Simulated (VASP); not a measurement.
# ScBiO3 (R-3c) in VASP: single point with PBE

Aim: the single point of ScBiO3 with PBE.

All numbers are computed with VASP 6.6.1; they aren't measurements. Logs are shortened: lines on timing, memory, paths and dates and some standing lists are left out, and cuts for length are marked.

### 1 The cell of the first run

The structure is trigonal, space group R-3c (No. 167). Conventional cell: a = 5.783 Å, b = 5.783 Å, c = 14.660 Å, α = 90.00°, β = 90.00°, γ = 120.00°. Within 2.8 Å of Sc (site symmetry -3) lie 6 O at 2.12 Å. Within 3.2 Å of Bi (site symmetry 32) lie 9 O at 2.41 to 3.00 Å. O (site symmetry 2) has 2 Sc at 2.12 Å and 1 Bi at 2.41 Å within 2.8 Å.

### 2 Single point, PBE

File INCAR:

```
SYSTEM = ScBiO3
PREC = Accurate ; ENCUT = 600
EDIFF = 1E-6 ; ISMEAR = 0
SIGMA = 0.1 ; LREAL = .False.
LASPH = .True. ; NELM = 120
ALGO = Normal ; ISIF = 2
LWAVE = .False. ; LCHARG = .False.
GGA = PE ; NBANDS = 55
GGA_COMPAT = .False.
```

File KPOINTS:

```
Automatic mesh
0
Gamma
  6 6 6
  0 0 0
```

File POSCAR:

```
ScBiO3
1.0
    2.8915550900      1.6694401100      4.8866922200
   -2.8915550900      1.6694401100      4.8866922200
    0.0000000000     -3.3388802200      4.8866922200
Sc Bi O
2 2 6
Direct
    0.2205200000      0.2205200000      0.2205200000
    0.7205200000      0.7205200000      0.7205200000
   -0.0294800000     -0.0294800000     -0.0294800000
    0.4705200000      0.4705200000      0.4705200000
    0.4705200000      0.8869100000      0.0541300000
    0.3869100000      0.9705200000      0.5541300000
    0.9705200000      0.5541300000      0.3869100000
    0.8869100000      0.0541300000      0.4705200000
    0.0541300000      0.4705200000      0.8869100000
    0.5541300000      0.3869100000      0.9705200000
```

Potentials or basis: VASP PAW PBE potentials, release 64 (Sc_sv, Bi_d, O).

Launch:

```console
> cat potpaw_PBE.64/Sc_sv/POTCAR potpaw_PBE.64/Bi_d/POTCAR potpaw_PBE.64/O/POTCAR > POTCAR
> mpirun -np 1 vasp_std > vasp.out
```

OUTCAR:

```text
SYSTEM = ScBiO3
   PREC = Accurate
   ENCUT = 600
   EDIFF = 1E-6
   ISMEAR = 0
   LREAL = .False.
   LASPH = .True.
   NELM = 120
   ISIF = 2
   GGA = PE

 ion  position               nearest neighbor table
   1  0.221  0.221  0.221-   5 2.12   7 2.12   6 2.12   9 2.12   8 2.12  10 2.12   3 3.56   3 3.56
                             4 3.56   4 3.56   3 3.56   4 3.56   4 3.67   3 3.67
   2  0.721  0.721  0.721-   6 2.12   9 2.12   7 2.12   5 2.12   8 2.12  10 2.12   4 3.56   4 3.56
                             3 3.56   3 3.56   4 3.56   3 3.56   4 3.67   3 3.67
   3  0.971  0.971  0.971-  10 2.41   7 2.41   6 2.41   2 3.56   2 3.56   1 3.56   1 3.56   2 3.56
                             1 3.56   1 3.67   2 3.67
   4  0.471  0.471  0.471-   8 2.41   5 2.41   9 2.41   1 3.56   1 3.56   2 3.56   2 3.56   1 3.56
                             2 3.56   1 3.67   2 3.67
   5  0.471  0.887  0.054-   1 2.12   2 2.12   4 2.41
   6  0.387  0.971  0.554-   2 2.12   1 2.12   3 2.41
   7  0.971  0.554  0.387-   1 2.12   2 2.12   3 2.41
   8  0.887  0.054  0.471-   1 2.12   2 2.12   4 2.41
   9  0.054  0.471  0.887-   2 2.12   1 2.12   4 2.41
  10  0.554  0.387  0.971-   1 2.12   2 2.12   3 2.41

  LATTYP: Found a trigonal (rhomboedric) cell.
 ALAT       =     5.9184357707
 COS(alpha) =     0.5226036877

  Lattice vectors:

 A1 = (   2.8915550900,   1.6694401100,   4.8866922200)
 A2 = (  -2.8915550900,   1.6694401100,   4.8866922200)
 A3 = (   0.0000000000,  -3.3388802200,   4.8866922200)

Analysis of symmetry for initial positions (statically):
=====================================================================
 Subroutine PRICEL returns:
 Original cell was already a primitive cell.

 Routine SETGRP: Setting up the symmetry group for a
 trigonal (rhombohedral) supercell.

 Subroutine GETGRP returns: Found 12 space group operations
 (whereof  3 operations were pure point group operations)
 out of a pool of 12 trial point group operations.

The static configuration has the point symmetry C_3 .
 The point group associated with its full space group is D_3d.

Analysis of symmetry for dynamics (positions and initial velocities):
=====================================================================
 Subroutine PRICEL returns:
 Original cell was already a primitive cell.

 Routine SETGRP: Setting up the symmetry group for a
 trigonal (rhombohedral) supercell.

 Subroutine GETGRP returns: Found 12 space group operations
 (whereof  3 operations were pure point group operations)
 out of a pool of 12 trial point group operations.

The dynamic configuration has the point symmetry C_3 .
 The point group associated with its full space group is D_3d.

 Subroutine INISYM returns: Found 12 space group operations
 (whereof  3 operations are pure point group operations),
 and found     1 'primitive' translations

----------------------------------------------------------------------------------------

                                     Primitive cell

  volume of cell :     141.5365

  direct lattice vectors                    reciprocal lattice vectors
     2.891555090  1.669440110  4.886692220     0.172917335  0.099833870  0.068212467
    -2.891555090  1.669440110  4.886692220    -0.172917335  0.099833870  0.068212467
     0.000000000 -3.338880220  4.886692220     0.000000000 -0.199667740  0.068212467

  length of vectors
     5.918435771  5.918435771  5.918435771     0.210997979  0.210997979  0.210997979

  position of ions in fractional coordinates (direct lattice)
     0.220520000  0.220520000  0.220520000
     0.720520000  0.720520000  0.720520000
     0.970520000  0.970520000  0.970520000
     0.470520000  0.470520000  0.470520000
     0.470520000  0.886910000  0.054130000
     0.386910000  0.970520000  0.554130000
     0.970520000  0.554130000  0.386910000
     0.886910000  0.054130000  0.470520000
     0.054130000  0.470520000  0.886910000
     0.554130000  0.386910000  0.970520000

  ion indices of the primitive-cell ions
   primitive index   ion index
                 1           1
                 2           2
                 3           3
                 4           4
                 5           5
                 6           6
                 7           7
                 8           8
                 9           9
                10          10

----------------------------------------------------------------------------------------

 KPOINTS: Automatic mesh

Automatic generation of k-mesh.
 Grid dimensions read from file:
 generate k-points for:    6    6    6

 Generating k-lattice:

  Cartesian coordinates                     Fractional coordinates (reciprocal lattice)
     0.028819556  0.016638978  0.011368745     0.166666667 -0.000000000 -0.000000000
    -0.028819556  0.016638978  0.011368745    -0.000000000  0.166666667 -0.000000000
     0.000000000 -0.033277957  0.011368745    -0.000000000 -0.000000000  0.166666667

  Length of vectors
     0.035166330  0.035166330  0.035166330

  Shift w.r.t. Gamma in fractional coordinates (k-lattice)
     0.000000000  0.000000000  0.000000000

 Subroutine IBZKPT returns following result:
 ===========================================

 Found     32 irreducible k-points:

 Following reciprocal coordinates:
            Coordinates               Weight
  0.000000  0.000000  0.000000      1.000000
  0.166667  0.000000 -0.000000      6.000000
  0.333333  0.000000 -0.000000      6.000000
  0.500000  0.000000  0.000000      3.000000
  0.166667  0.166667 -0.000000      6.000000
  0.333333  0.166667  0.000000     12.000000
[... 16 lines left out ...]
  0.500000  0.500000  0.166667      6.000000
 -0.333333  0.500000  0.166667     12.000000
 [... further k-points ...]
   k-points           NKPTS =     32   k-points in BZ     NKDIM =     32   number of bands    NBANDS=     55
   number of dos      NEDOS =    301   number of ions     NIONS =     10
   total plane-waves  NPLWV = 110592
   dimension x,y,z NGX =    48 NGY =   48 NGZ =   48
   dimension x,y,z NGXF=    96 NGYF=   96 NGZF=   96
   ions per type =               2   2   6
   NGX,Y,Z   is equivalent  to a cutoff of  13.48, 13.48, 13.48 a.u.
   NGXF,Y,Z  is equivalent  to a cutoff of  26.97, 26.97, 26.97 a.u.
 SYSTEM =  ScBiO3
   PREC   = accura    normal or accurate (medium, high low for compatibility)
   ISTART =      0    job   : 0-new  1-cont  2-samecut
   ICHARG =      2    charge: 1-file 2-atom 10-const
   ISPIN  =      1    spin polarized calculation?
   LNONCOLLINEAR =      F non collinear calculations
   LSORBIT =      F    spin-orbit coupling
   LASPH  =      T    aspherical Exc in radial PAW
   ENCUT  =  600.0 eV  44.10 Ry    6.64 a.u.  11.82 11.82 11.82*2*pi/ulx,y,z
   NELM   =    120;   NELMIN=  2; NELMDL= -5     # of ELM steps
   EDIFF  = 0.1E-05   stopping-criterion for ELM
   LREAL  =      F    real-space projection
   EDIFFG = 0.1E-04   stopping-criterion for IOM
   NSW    =      0    number of steps for IOM
   IBRION =     -1    ionic relax: 0-MD 1-quasi-New 2-CG
   NFREE  =      0    steps in history (QN), initial steepest desc. (CG)
   ISIF   =      2    stress and relaxation
   ISYM   =      2    0-nonsym 1-usesym 2-fastsym
   POTIM  = 0.5000    time-step for ionic-motion
   TEBEG  =    0.0;   TEEND  =   0.0 temperature during run
   PSTRESS=    0.0 pullay stress
   NELECT =      88.0000    total number of electrons
   NUPDOWN=      -1.0000    fix difference up-down
   EMIN   =  10.00;   EMAX   =-10.00  energy-range for DOS
   EFERMI =   0.00;   METHOD = LEGACY
   ISMEAR =     0;   SIGMA  =   0.10  broadening in eV -4-tet -1-fermi 0-gaus
   EFERMI_NEDOS =   21; number of points for ismear=-14 and -15
   IALGO  =     38    algorithm
   IMIX   =      4    mixing-type and parameters
     AMIX     =   0.40;   BMIX     =  1.00
     AMIX_MAG =   1.60;   BMIX_MAG =  1.00
  volume/ion in A,a.u.               =      14.15        95.51
  Fermi-wavevector in a.u.,A,eV,Ry     =   1.397267  2.640453 26.563420  1.952356
  Thomas-Fermi vector in A             =   2.520540
   LORBIT       =      0    0 simple, 1 ext, 2 COOP (PROOUT), +10 PAW based schemes
   GGA     = PE    functional components
   LHFCALC =     F    Hartree Fock is set to
   AEXX    =    0.0000 exact exchange contribution
   IVDW    =     0    specifies the selected vdW correction
   LEPSILON=     F    determine dielectric tensor
   LRPA    =     F    only Hartree local field effects (RPA)
 non-spin polarized calculation
 Gauss-broadening in eV      SIGMA  =   0.10
  energy-cutoff  :      600.00
  volume of cell :      141.54
 maximum number of plane-waves:      4742
   NGX = 23   NGY = 23   NGZ = 23

 number of electron      87.9999992 magnetization

 Free energy of the ion-electron system (eV)
  ---------------------------------------------------
  ext. energy  EPLUGINS =         0.00000000
  ---------------------------------------------------
  free energy    TOTEN  =       -72.46696302 eV

  energy without entropy =      -72.46696302  energy(sigma->0) =      -72.46696302

 E-fermi :   4.8754     XC(G=0): -10.8524

 val. band max:        4.4383562691   @ k =  -0.1667   0.1667   0.0000
 cond. band min:       6.4514338311   @ k =   0.5000   0.5000   0.5000
 fundamental gap:      2.0130775620
 Fermi energy:         4.8754223129

 k-point     1 :       0.0000    0.0000    0.0000
  band No.  band energies     occupation
      1     -42.7999      2.00000
      2     -42.7941      2.00000
      3     -21.5763      2.00000
      4     -21.5763      2.00000
      5     -21.5648      2.00000
      6     -21.4705      2.00000
[... 47 lines left out ...]
     54      10.1760      0.00000
     55      10.1760      0.00000

 k-point     2 :       0.1667    0.0000   -0.0000
  band No.  band energies     occupation
      1     -42.7995      2.00000
      2     -42.7944      2.00000
      3     -21.5693      2.00000
      4     -21.5692      2.00000
      5     -21.5575      2.00000
      6     -21.4784      2.00000
[... 47 lines left out ...]
     54      10.2516      0.00000
     55      10.2564      0.00000

 k-point     3 :       0.3333    0.0000   -0.0000
  band No.  band energies     occupation
      1     -42.7984      2.00000
      2     -42.7955      2.00000
      3     -21.5505      2.00000
      4     -21.5502      2.00000
      5     -21.5376      2.00000
      6     -21.4990      2.00000
[... 1152 lines left out ...]
 k-point    23 :       0.5000    0.5000    0.1667
  band No.  band energies     occupation
      1     -42.7978      2.00000
      2     -42.7961      2.00000
      3     -21.5731      2.00000
      4     -21.5710      2.00000
      5     -21.5642      2.00000
      6     -21.4756      2.00000
[... 47 lines left out ...]
     54      10.1485      0.00000
     55      10.2488      0.00000

 k-point    24 :      -0.3333    0.5000    0.1667
  band No.  band energies     occupation
      1     -42.7974      2.00000
      2     -42.7965      2.00000
      3     -21.5795      2.00000
      4     -21.5768      2.00000
      5     -21.5469      2.00000
      6     -21.4921      2.00000
[... 47 lines left out ...]
     54      10.0952      0.00000
     55      10.2727      0.00000

 [... further k-points ...]

------------------------ aborting loop because EDIFF is reached ----------------------------------------

  FORCE on cell =-STRESS in cart. coord.  units (eV):
  Direction    XX          YY          ZZ          XY          YZ          ZX
  --------------------------------------------------------------------------------------
  -------------------------------------------------------------------------------------
  Total       -4.6755322     -4.6755322     -7.8353870      0.0000000      0.0000000      0.0000000
  in kB      -52.9264893    -52.9264893    -88.6956832      0.0000000      0.0000000      0.0000000
  external PRESSURE =     -64.8495539 kB  Pullay stress =       0.0000000 kB

 VOLUME and BASIS-vectors are now :
 -----------------------------------------------------------------------------
  energy-cutoff  :      600.00
  volume of cell :      141.54
      direct lattice vectors                 reciprocal lattice vectors
     2.891555090  1.669440110  4.886692220     0.172917335  0.099833870  0.068212467
    -2.891555090  1.669440110  4.886692220    -0.172917335  0.099833870  0.068212467
     0.000000000 -3.338880220  4.886692220     0.000000000 -0.199667740  0.068212467

 POSITION                                       TOTAL-FORCE (eV/Angst)
 -----------------------------------------------------------------------------------
      0.00000      0.00000      3.23284         0.000000      0.000000      0.000000
      0.00000      0.00000     10.56288         0.000000      0.000000      0.000000
      0.00000      0.00000     14.22790         0.000000      0.000000      0.000000
      0.00000      0.00000      6.89786         0.000000      0.000000      0.000000
     -1.20401      2.08541      6.89786         0.309811     -0.536609      0.000000
     -1.68754      0.41597      9.34121        -0.309811     -0.536609      0.000000
      1.20401      1.25347      9.34121        -0.309811      0.536609      0.000000
      2.40803     -0.00000      6.89786        -0.619623      0.000000      0.000000
     -1.20401     -2.08541      6.89786         0.309811      0.536609      0.000000
      0.48353     -1.66944      9.34121         0.619623      0.000000     -0.000000
 -----------------------------------------------------------------------------------
    total drift:                                0.000000     -0.000000     -0.000021

  FREE ENERGIE OF THE ION-ELECTRON SYSTEM (eV)
  ---------------------------------------------------
  free  energy   TOTEN  =       -72.4669630237 eV

  energy  without entropy=      -72.4669630237  energy(sigma->0) =      -72.46696302
```

Run time: 8.2 min. Hardware: 1 thread of Intel Xeon 8481C, shared host; peak memory 0.48 GiB.

What came out:

| Property | Result |
| --- | --- |
| Free energy | -72.4670 eV |
| Pressure | -6.5 GPa |
| Largest force | 0.620 eV/Å |
| Band gap on the k mesh | 2.01 eV (least direct gap 2.07 eV) |

Forces on the atoms (eV/Å):
```
Sc   0.000  0.000  0.000
Sc   0.000  0.000  0.000
Bi   0.000  0.000  0.000
Bi   0.000  0.000  0.000
O    0.310 -0.537  0.000
O   -0.310 -0.537  0.000
O   -0.310  0.537  0.000
O   -0.620  0.000  0.000
O    0.310  0.537  0.000
O    0.620  0.000  0.000
```

Levels at points of the mesh, in eV from the valence-band top:
```csv
k point,band 41,band 42,band 43,band 44,band 45,band 46,band 47,band 48
"(0.00, 0.00, 0.00)",-0.47,-0.35,-0.34,-0.33,3.74,4.29,4.29,4.32
"(0.50, 0.00, 0.00)",-0.76,-0.76,-0.39,-0.39,2.75,2.75,3.75,3.75
"(0.50, 0.50, 0.00)",-1.04,-0.70,-0.57,-0.04,2.03,3.00,3.76,4.11
"(0.50, 0.50, 0.50)",-0.74,-0.74,-0.13,-0.13,2.01,2.01,4.93,4.93
```

Caveat: the cell stands under tension; spin-orbit coupling is left out, which moves the levels of the heavy elements. A k mesh can miss the band edges.
